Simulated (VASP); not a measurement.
## GW-BSE spectrum of SiC (Moissanite 3C)

Aim: the optical spectrum of SiC (Moissanite 3C) with the electron-hole interaction. The cell is of the zinc-blende type, one of the forms listed for this formula. The start is a cell from a database of measured crystal structures.

Calculated with VASP 6.6.1; LDA; plane waves and PAW (Si_GW, C_GW), in the first sound run; inputs show where later runs differ.

### 1. Set-up

The structure is cubic, space group F-43m (No. 216). Conventional cell: a = 4.358 Å, b = 4.358 Å, c = 4.358 Å, α = 90.00°, β = 90.00°, γ = 90.00°. Si has 4 C at 1.89 Å nearest. C has 4 Si at 1.89 Å nearest. Farther neighbours are not listed.

Coordinates:

```cif
data_structure
_symmetry_space_group_name_H-M 'P 1'
_symmetry_Int_Tables_number 1
_cell_length_a 3.0816
_cell_length_b 3.0816
_cell_length_c 3.0816
_cell_angle_alpha 60.000
_cell_angle_beta 60.000
_cell_angle_gamma 60.000
_cell_volume 20.69
loop_
_atom_site_label
_atom_site_type_symbol
_atom_site_fract_x
_atom_site_fract_y
_atom_site_fract_z
_atom_site_occupancy
Si1 Si 0.00000 0.00000 0.00000 1
C2 C 0.75000 0.75000 0.75000 1
```

### 2. Ground state

The orbitals come from a self-consistent LDA run with a tight EDIFF and a narrow smearing. KPOINTS_OPT adds the bands along a path, which shows whether the mesh holds the band edges.

INCAR reads:

```
SYSTEM = SiC
PREC = Accurate
ENCUT = 440
EDIFF = 1E-08
NELM = 100
ISMEAR = 0
SIGMA = 0.01
LREAL = .FALSE.
ALGO = Normal
GGA = CA
NBANDS = 10
LORBIT = 11
LWAVE = .TRUE.
LCHARG = .FALSE.
KPAR = 8
```

POSCAR reads:

```
SiC
1.0
    0.0000000000      2.1790000000      2.1790000000
    2.1790000000      0.0000000000      2.1790000000
    2.1790000000      2.1790000000      0.0000000000
Si C
1 1
Direct
    0.0000000000      0.0000000000      0.0000000000
    0.7500000000      0.7500000000      0.7500000000
```

KPOINTS reads:

```
Automatic mesh
0
Gamma
10 10 10
0 0 0
```

KPOINTS_OPT reads:

```
Line mode
12
Line-mode
Reciprocal
  0.00000000   0.00000000   0.00000000 GAMMA
  0.50000000   0.00000000   0.50000000 X

  0.50000000   0.00000000   0.50000000 X
  0.50000000   0.25000000   0.75000000 W

  0.50000000   0.25000000   0.75000000 W
  0.37500000   0.37500000   0.75000000 K

  0.37500000   0.37500000   0.75000000 K
  0.00000000   0.00000000   0.00000000 GAMMA

  0.00000000   0.00000000   0.00000000 GAMMA
  0.50000000   0.50000000   0.50000000 L

  0.50000000   0.50000000   0.50000000 L
  0.62500000   0.25000000   0.62500000 U

  0.62500000   0.25000000   0.62500000 U
  0.50000000   0.25000000   0.75000000 W

  0.50000000   0.25000000   0.75000000 W
  0.50000000   0.50000000   0.50000000 L

  0.50000000   0.50000000   0.50000000 L
  0.37500000   0.37500000   0.75000000 K

  0.62500000   0.25000000   0.62500000 U
  0.50000000   0.00000000   0.50000000 X
```

Potentials, in the order of the species: Si_GW and C_GW (LDA family, release 64).

The run is started by

```
mpirun -np 8 vasp_std
```

The log of the run:

```text
[banner, memory and clock lines left out]
running    8 mpi-ranks, on    1 nodes
 distrk:  each k-point on    1 cores,    8 groups
 distr:  one band on    1 cores,    1 groups

 POSCAR found type information on POSCAR SiC
 POSCAR found :  2 types and       2 ions
|                                                                             |
|           W    W    AA    RRRRR   N    N  II  N    N   GGGG   !!!           |
|           W    W   A  A   R    R  NN   N  II  NN   N  G    G  !!!           |
|           W    W  A    A  R    R  N N  N  II  N N  N  G       !!!           |
|           W WW W  AAAAAA  RRRRR   N  N N  II  N  N N  G  GGG   !            |
|           WW  WW  A    A  R   R   N   NN  II  N   NN  G    G                |
|           W    W  A    A  R    R  N    N  II  N    N   GGGG   !!!           |
|                                                                             |
|     For optimal performance we recommend to set                             |
|       NCORE = 2 up to number-of-cores-per-socket                            |
|     NCORE specifies how many cores store one orbital (NPAR=cpu/NCORE).      |
|     This setting can greatly improve the performance of VASP for DFT.       |
|     The default, NCORE=1 might be grossly inefficient on modern             |
|     multi-core architectures or massively parallel machines. Do your        |
|     Unfortunately you need to use the default for GW and RPA                |
|     calculations (for HF NCORE is supported but not extensively tested      |
|     yet).                                                                   |
|                                                                             |

 LDA part: xc-table for (Slater(with rela. corr.)+CA(PZ))
 , standard interpolation
 POSCAR, INCAR and KPOINTS ok, starting setup
 FFT: planning ... GRIDC
 FFT: planning ... GRID_SOFT
 FFT: planning ... GRID
 WAVECAR not read
 entering main loop
       N       E                     dE             d eps       ncg     rms          rms(c)
DAV:   1     0.242037241112E+01    0.24204E+01   -0.43820E+03  1106   0.767E+02
DAV:   2    -0.181691556942E+02   -0.20590E+02   -0.19262E+02  1316   0.134E+02
DAV:   3    -0.186893837134E+02   -0.52023E+00   -0.51881E+00  1216   0.175E+01
DAV:   4    -0.186971942919E+02   -0.78106E-02   -0.78066E-02  1224   0.248E+00
DAV:   5    -0.186973832620E+02   -0.18897E-03   -0.18896E-03  1236   0.324E-01    0.717E+00
DAV:   6    -0.167417613772E+02    0.19556E+01   -0.75973E+00  1354   0.169E+01    0.208E+00
DAV:   7    -0.166613598293E+02    0.80402E-01   -0.28490E-01  1176   0.337E+00    0.113E+00
DAV:   8    -0.166384827608E+02    0.22877E-01   -0.31424E-02  1288   0.152E+00    0.918E-02
DAV:   9    -0.166383077310E+02    0.17503E-03   -0.15010E-03  1248   0.269E-01    0.391E-02
DAV:  10    -0.166383161219E+02   -0.83909E-05   -0.11626E-04  1346   0.757E-02    0.828E-03
DAV:  11    -0.166383155128E+02    0.60912E-06   -0.57026E-06  1254   0.188E-02    0.188E-03
DAV:  12    -0.166383154367E+02    0.76043E-07   -0.46821E-07  1290   0.446E-03    0.275E-04
DAV:  13    -0.166383154425E+02   -0.57893E-08   -0.51739E-09   766   0.875E-04
   1 F= -.16638315E+02 E0= -.16638315E+02  d E =-.338550E-56
 Start KPOINTS_OPT (optional k-point list driver)
k-point batch [1-47\120]
       N       E                     dE             ncg
DAV:   1     0.155934927857E+04   -0.11191E+05     1090
DAV:   2     0.720487976908E+03   -0.83886E+03     1400
DAV:   3     0.701998577995E+03   -0.18489E+02     1180
DAV:   4     0.701659730873E+03   -0.33885E+00     1268
DAV:   5     0.701647569347E+03   -0.12162E-01     1270
DAV:   6     0.701647136794E+03   -0.43255E-03     1390
DAV:   7     0.701647132970E+03   -0.38240E-05     1262
DAV:   8     0.701647132926E+03   -0.43906E-07     1202
DAV:   9     0.701647132925E+03   -0.11286E-08      884
[...]
k-point batch [95-120\120]
       N       E                     dE             ncg
DAV:   1     0.802100573098E+04   -0.80627E+04      676
DAV:   2     0.760821296736E+04   -0.41279E+03      742
DAV:   3     0.760049034042E+04   -0.77226E+01      674
DAV:   4     0.760034545462E+04   -0.14489E+00      732
DAV:   5     0.760034335243E+04   -0.21022E-02      720
DAV:   6     0.760034330953E+04   -0.42895E-04      782
DAV:   7     0.760034330913E+04   -0.40800E-06      690
DAV:   8     0.760034330912E+04   -0.67248E-08      722
 writing wavefunctions
```

The job ended after 4.4 s (8 MPI ranks of Intel Xeon Platinum 8259CL at 2.50GHz (Skylake/Cascade Lake), shared host; peak memory 1.1 GiB).

Lines that name or quote the potential files are left out of all logs, and their timing lines are given in words.

Parts of OUTCAR (step 2):

```text
ion  position               nearest neighbor table
   1  0.000  0.000  0.000-   2 1.89   2 1.89   2 1.89   2 1.89
   2  0.750  0.750  0.750-   1 1.89   1 1.89   1 1.89   1 1.89

  LATTYP: Found a face centered cubic cell.
 ALAT       =     4.3580000000

 Subroutine GETGRP returns: Found 24 space group operations
 (whereof 24 operations were pure point group operations)

The static configuration has the point symmetry T_d .

 Found     47 irreducible k-points:

   k-points           NKPTS =     47   k-points in BZ     NKDIM =     47   number of bands    NBANDS=     10

   dimension x,y,z NGX =    24 NGY =   24 NGZ =   24
   dimension x,y,z NGXF=    48 NGYF=   48 NGZF=   48

   ENCUT  =  440.0 eV  32.34 Ry    5.69 a.u.   5.27  5.27  5.27*2*pi/ulx,y,z

   NELECT =       8.0000    total number of electrons

 k-points in reciprocal lattice and weights: Automatic mesh
   0.00000000  0.00000000  0.00000000       0.001
   0.10000000  0.00000000  0.00000000       0.008
   0.20000000  0.00000000  0.00000000       0.008
   0.30000000  0.00000000  0.00000000       0.008
   0.40000000  0.00000000  0.00000000       0.008
   0.50000000  0.00000000  0.00000000       0.004
   0.10000000  0.10000000  0.00000000       0.006
   0.20000000  0.10000000  0.00000000       0.024
   0.30000000  0.10000000  0.00000000       0.024
[...]
-0.30000000  0.40000000  0.20000000       0.024
  -0.30000000  0.50000000  0.20000000       0.012

 average (electrostatic) potential at core
       1 -65.7576       2 -49.3821

 E-fermi :   7.8511

 k-point     1 :       0.0000    0.0000    0.0000
  band No.  band energies     occupation
      1      -7.5828      2.00000
      2       7.7420      2.00000
      3       7.7420      2.00000
      4       7.7420      2.00000
      5      14.0265      0.00000
      6      14.9293      0.00000
      7      14.9293      0.00000
      8      14.9293      0.00000
      9      22.1915      0.00000
    ...

 k-point     2 :       0.1000    0.0000    0.0000
  band No.  band energies     occupation
      1      -7.3869      2.00000
      2       6.7400      2.00000
      3       7.6056      2.00000
      4       7.6056      2.00000
      5      14.2349      0.00000
      6      15.1716      0.00000
      7      15.1716      0.00000
      8      15.2312      0.00000
      9      21.2336      0.00000
    ...

 k-point     3 :       0.2000    0.0000    0.0000
  band No.  band energies     occupation
      1      -6.8071      2.00000
      2       4.6276      2.00000
      3       7.2965      2.00000
      4       7.2965      2.00000
      5      13.8965      0.00000
      6      15.5320      0.00000
      7      15.5320      0.00000
      8      16.4363      0.00000
      9      20.5616      0.00000
    ...

  Total       -0.6844517     -0.6844517     -0.6844517     -0.0000000      0.0000000      0.0000000
  in kB      -52.9970529    -52.9970529    -52.9970529     -0.0000000      0.0000000      0.0000000
  external PRESSURE =     -52.9970529 kB  Pullay stress =       0.0000000 kB

  energy-cutoff  :      440.00
  volume of cell :       20.69
      direct lattice vectors                 reciprocal lattice vectors
     0.000000000  2.179000000  2.179000000    -0.229463056  0.229463056  0.229463056
     2.179000000  0.000000000  2.179000000     0.229463056 -0.229463056  0.229463056
     2.179000000  2.179000000  0.000000000     0.229463056  0.229463056 -0.229463056

 POSITION                                       TOTAL-FORCE (eV/Angst)
 -----------------------------------------------------------------------------------
      0.00000      0.00000      0.00000        -0.000000     -0.000000     -0.000000
      3.26850      3.26850      3.26850         0.000000      0.000000      0.000000
 -----------------------------------------------------------------------------------
    total drift:                                0.000000      0.000000     -0.000000

  FREE ENERGIE OF THE ION-ELECTRON SYSTEM (eV)
  ---------------------------------------------------
  free  energy   TOTEN  =       -16.6383154425 eV

  energy  without entropy=      -16.6383154425  energy(sigma->0) =      -16.63831544

 total charge
# of ion       s       p       d       tot
------------------------------------------
    1        0.693   0.957   0.208   1.858
    2        0.804   1.681   0.000   2.485
--------------------------------------------------
tot          1.497   2.638   0.208   4.343

[... 3 further parts left out ...]
```

This step gave:

```yaml
free_energy_toten: -16.64 eV
fermi_energy: 7.851 eV
pressure: -5.300 GPa
least_gap_on_mesh_and_path: 1.303 eV
least_direct_gap_on_mesh_and_path: 4.504 eV
```

The highest empty bands on the path are converged less tightly, to about 0.1 eV. Electronic bands along the path, in eV, zero at the valence-band top; v1 is the highest filled band, c1 the lowest empty one:

| point | v3 | v2 | v1 | c1 | c2 | c3 | c4 |
| --- | --- | --- | --- | --- | --- | --- | --- |
| Γ | 0.00 | 0.00 | 0.00 | 6.28 | 7.19 | 7.19 | 7.19 |
| 0.55 of the way | -3.75 | -2.15 | -2.15 | 3.56 | 5.88 | 10.86 | 10.86 |
| X | -7.82 | -3.20 | -3.20 | 1.30 | 4.18 | 13.82 | 13.82 |
| 0.45 of the way | -7.56 | -3.97 | -3.96 | 2.75 | 5.61 | 12.10 | 13.37 |
| W | -7.04 | -5.03 | -4.72 | 5.13 | 9.33 | 9.36 | 9.61 |
| 0.45 of the way | -7.16 | -5.37 | -3.73 | 4.29 | 8.02 | 10.22 | 11.31 |
| K | -7.29 | -5.58 | -2.61 | 3.03 | 7.64 | 11.70 | 12.30 |
| 0.45 of the way | -4.88 | -3.35 | -0.70 | 6.38 | 8.00 | 8.31 | 9.08 |
| Γ | 0.00 | 0.00 | 0.00 | 6.28 | 7.19 | 7.19 | 7.19 |
| 0.45 of the way | -3.75 | -0.54 | -0.54 | 6.03 | 7.81 | 7.81 | 9.01 |
| L | -8.56 | -1.06 | -1.06 | 5.38 | 7.13 | 7.13 | 9.92 |
| 0.55 of the way | -7.92 | -3.70 | -1.83 | 4.49 | 8.24 | 9.13 | 10.93 |
| U | -7.29 | -5.58 | -2.61 | 3.03 | 7.64 | 11.70 | 12.30 |
| 0.55 of the way | -7.16 | -5.37 | -3.73 | 4.29 | 8.02 | 10.22 | 11.31 |
| W | -7.04 | -5.03 | -4.72 | 5.13 | 9.33 | 9.36 | 9.61 |
| 0.55 of the way | -7.97 | -3.40 | -2.07 | 5.24 | 7.05 | 9.62 | 10.92 |
| L | -8.56 | -1.06 | -1.06 | 5.38 | 7.13 | 7.13 | 9.92 |
| 0.55 of the way | -7.92 | -3.70 | -1.83 | 4.49 | 8.24 | 9.13 | 10.93 |
| K | -7.29 | -5.58 | -2.61 | 3.03 | 7.64 | 11.70 | 12.30 |
| jump to U | -7.29 | -5.58 | -2.61 | 3.03 | 7.64 | 11.70 | 12.30 |
| 0.55 of the way | -7.69 | -4.10 | -3.07 | 1.94 | 5.00 | 13.27 | 13.45 |
| X | -7.82 | -3.20 | -3.20 | 1.30 | 4.18 | 13.82 | 13.82 |

Of the projections kept (Si, C), the largest for each band there; the rest of the weight can lie on other orbitals:

```csv
point,v3,v2,v1,c1,c2,c3,c4
Γ,C 0.75,C 0.75,C 0.75,C 0.79,Si 0.98,Si 0.98,Si 0.98
X,Si 0.66,C 0.58,C 0.58,Si 0.69,Si 0.92,Si 0.54,Si 0.54
W,Si 0.70,C 0.57,Si 0.54,C 0.63,Si 0.52,Si 0.75,Si 0.82
K,Si 0.67,C 0.51,C 0.59,Si 0.69,Si 0.59,Si 0.61,C 0.52
Γ,C 0.75,C 0.75,C 0.75,C 0.79,Si 0.98,Si 0.98,Si 0.98
L,Si 0.61,C 0.67,C 0.67,Si 0.64,Si 0.93,Si 0.93,C 0.81
```

The electronic bands as a text plot (rows in eV, shown from -8.0 to 7.2 only):

```
    6.9 |++         +         +++++      +++         +++++    +
    6.2 |++                  +   +++++
    5.6 |  + +              +         ++++++          ++++
    5.0 |   + ++   + ++    +                +    +++++    +    +
    4.3 |       +++    +  +                  +             +    +
    3.7 |    +      +                         + +           +
    3.1 |     +         ++                     +             +
    2.4 |      +   +                                          +
    1.8 |       + +                                            +
    1.2 |        +                                              +
    0.5 |
   -0.1 |**                    *******
   -0.7 | **                 ** *  *  ***
   -1.4 |  **              **  **        ****          ****
   -2.0 |   **            *    *    *      * *       **    **
   -2.6 |     **        **    *      *        **      *   *  **
   -3.3 |       ***          *              *   *   **         **
   -3.9 |    *     *   *    * *                    *       *   *
   -4.5 |     *     ***    *          *      *   ** *
   -5.2 |            ***  *  *                *  ***        * *
   -5.8 |      *        **  *          *       **            *
   -6.4 |       *          *
   -7.1 |           *******                   ******         *
   -7.7 |        ***                    *    *      **     ** ***
         Γ       X    W  K        Γ      L     U  W     L   K|U X
```

The cell has a gap of 1.30 eV on mesh and path and a pressure of -5.3 GPa, which holds the misfit of the given cell and coordinates with this functional, and any error of cutoff, mesh and data sets.

### 3. Empty bands

ALGO = Exact makes the empty bands from the converged ground state in one step. LOPTICS writes the k-derivatives of the orbitals (WAVEDER), which give the long-wavelength limit of the screening.

INCAR reads:

```
SYSTEM = SiC
PREC = Accurate
ENCUT = 440
ISMEAR = 0
SIGMA = 0.01
LREAL = .FALSE.
GGA = CA
NBANDS = 48
ALGO = Exact
NELM = 1
LWAVE = .TRUE.
LCHARG = .FALSE.
LOPTICS = .TRUE.
NEDOS = 1000
CSHIFT = 0.1
```

POSCAR is that of step 2.

KPOINTS is that of step 2.

The run is started by

```
mpirun -np 8 vasp_std
```

The log of the run:

```text
[banner, memory and clock lines left out]
running    8 mpi-ranks, on    1 nodes
 distrk:  each k-point on    8 cores,    1 groups
 distr:  one band on    1 cores,    8 groups

 POSCAR found type information on POSCAR SiC
 POSCAR found :  2 types and       2 ions
 [... a notice as in an earlier step ...]

 LDA part: xc-table for (Slater(with rela. corr.)+CA(PZ))
 , standard interpolation
 found WAVECAR, reading the header
  number of bands has changed, file:    10 present:    48
  trying to continue reading WAVECAR, but it might fail
 POSCAR, INCAR and KPOINTS ok, starting setup
 FFT: planning ... GRIDC
 FFT: planning ... GRID_SOFT
 FFT: planning ... GRID
 reading WAVECAR
 random initialization beyond band           10
 the WAVECAR file was read successfully
 initial charge from wavefunction
 entering main loop
       N       E                     dE             d eps       ncg     rms          rms(c)
DIA:   1    -0.166383154441E+02   -0.16638E+02    0.00000E+00     0   0.000E+00
   1 F= -.16638315E+02 E0= -.16638315E+02  d E =-.581010E-29
 writing wavefunctions
 optical routines
 imaginary and real dielectric function
 recalculating local potential from charge density
 direction            1
 direction            2
 direction            3
```

Elapsed: 5.2 s, on 8 MPI ranks; peak memory 1 GiB.

OUTCAR, selected parts (step 3):

```text
The static configuration has the point symmetry T_d .

 Found     47 irreducible k-points:

   k-points           NKPTS =     47   k-points in BZ     NKDIM =     47   number of bands    NBANDS=     48

   NELECT =       8.0000    total number of electrons

 E-fermi :   7.8171

 k-point     2 :       0.1000    0.0000    0.0000
  band No.  band energies     occupation
      1      -7.3869      2.00000
      2       6.7400      2.00000
      3       7.6056      2.00000
      4       7.6056      2.00000
      5      14.2349      0.00000
      6      15.1715      0.00000
      7      15.1715      0.00000
      8      15.2312      0.00000
      9      21.2336      0.00000
    ...

 k-point     3 :       0.2000    0.0000    0.0000
  band No.  band energies     occupation
      1      -6.8071      2.00000
      2       4.6276      2.00000
      3       7.2966      2.00000
      4       7.2966      2.00000
      5      13.8965      0.00000
      6      15.5320      0.00000
      7      15.5320      0.00000
      8      16.4363      0.00000
      9      20.5616      0.00000
    ...

  Total       -0.6844398     -0.6844398     -0.6844398     -0.0000000      0.0000000     -0.0000000
  in kB      -52.9961321    -52.9961321    -52.9961321     -0.0000000      0.0000000     -0.0000000
  external PRESSURE =     -52.9961321 kB  Pullay stress =       0.0000000 kB

  FREE ENERGIE OF THE ION-ELECTRON SYSTEM (eV)
  ---------------------------------------------------
  free  energy   TOTEN  =       -16.6383154441 eV

  energy  without entropy=      -16.6383154441  energy(sigma->0) =      -16.63831544

 plasma frequency squared (from intraband transitions) (eV^2)
  --------------------------------------------------------------------------------------
       0.000      -0.000      -0.000
      -0.000       0.000       0.000
      -0.000       0.000       0.000

[... 10 parts as in an earlier step ...]

[... 3 further parts left out ...]
```

The gap is read on the k-mesh alone, so it is an upper bound where the band edges lie off the mesh.

Numbers from this step:

```
gap on the k-mesh              : 1.303 eV
least direct gap on the k-mesh : 4.504 eV
```

WAVECAR now holds 48 bands for 8 electrons. Its independent-particle dielectric tensor has xx, yy, zz = 7.3, 7.3, 7.3 on this mesh, which isn't tested for convergence in mesh or bands and lacks local fields.

[end of part 1 of 5]

[Lines on the potential files, build, host, timing and source positions are cut from VASP's logs without a mark.]

[Logs are printed without paths, hosts, clocks, repeated set-up lines and the standing remarks that a program may print on its own settings, such as how far it seeks lower states.]

[Hosts, paths, dates, database ids (printed as entryN), source tags and the programs' standing remarks are cut or masked in the printed files.]

[Pressures printed for these runs are not shown converged in the cutoff: they can be off by several GPa and have the wrong sign.]

[In band tables of VASP the shares of atoms and orbitals are scaled to a sum of 1 inside the atoms' spheres.]
